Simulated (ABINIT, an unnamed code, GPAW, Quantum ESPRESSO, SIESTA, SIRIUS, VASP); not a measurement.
One calculation of ZrB, 7 ways

```
Zr B
1.0
     0.00000    2.32500    2.32500
     2.32500    0.00000    2.32500
     2.32500    2.32500    0.00000
Zr B
1 1
Direct
  0.00000 0.00000 0.00000
  0.50000 0.50000 0.50000
```

Alike in all runs: task single point; functional PBEsol; k mesh 10 × 10 × 10; occupations fermi-dirac, width 0.05 eV; no spin polarisation; no spin-orbit coupling. Pressure is positive in compression and, in plane waves, holds the error of the finite cutoff, which the unnamed code's Pulay term estimates and takes out.

```tsv
program and potentials	plane-wave cutoff (eV)	notes	band gap (eV)	pressure (GPa)
unnamed code, unnamed-code PAW	420	potentials made for PBE, which the unnamed code adapts in part; Pulay term of +0.09 GPa included	no gap	29.18
GPAW, PAW data sets generated for this functional	800	-	no gap	28.56
Quantum ESPRESSO, GBRV 1.5 PBEsol	612	-	no gap	29.09
ABINIT, PseudoDojo NC SR PBEsol v0.4.1 standard	1034	-	no gap	29.33
VASP, PBE PAW files B, Zr_sv, 520 eV	520	potentials made for PBE	no gap	29.48
SIESTA, files PseudoDojo sr-pbesol-0.4.1-standard, DZP (energy shift 0.003 Ry; two zetas on semicore shells)	-	atomic basis	no gap	30.44
SIRIUS, PseudoDojo 0.4.1 PBEsol standard (scalar relativistic)	1054	-	?	?
```

Task: Estimate from the other rows what the run with SIRIUS, PseudoDojo 0.4.1 PBEsol standard (scalar relativistic) gave.

Result: No band gap; pressure 29.34 GPa. The other rows, which needn't bracket it: pressure 28.56 to 30.44.

Time and hardware:

|  | unnamed code | GPAW | Quantum ESPRESSO | ABINIT | VASP | SIESTA | SIRIUS |
| --- | --- | --- | --- | --- | --- | --- | --- |
| wall time | 1.3 s | - | - | - | - | - | - |
| run on | 1 thread | 1 thread | 2 cores (one MPI rank each) | 1 thread | 1 core | 1 thread | 1 thread |
| processor | Intel Xeon at 2.3 GHz | Arm Neoverse V2 | Arm Neoverse V1 | Arm Neoverse V1 | AMD EPYC 7R43 (Zen 3) | Arm Neoverse V1 | Intel Xeon 6975P-C (Granite Rapids) |
| launch command | `dft run input.yaml --threads 1 --pin off --max-ram 3584MiB --backend cpu --events-out ev --progress --plain --runs-dir out` | `gpaw-setup -f PBEsol B Zr; OMP_NUM_THREADS=1 python run.py` | several commands | `abinit run.abi > log 2>&1` | `mpirun -np 1 vasp_std > vasp.out` | `siesta < ZrB.fdf > ZrB.out 2>&1` | several commands |

Each run was timed once on a host shared with other jobs, which can slow it. A time includes anything else that the run computed. The unnamed code was a development build. Quantum ESPRESSO was version 7.5.
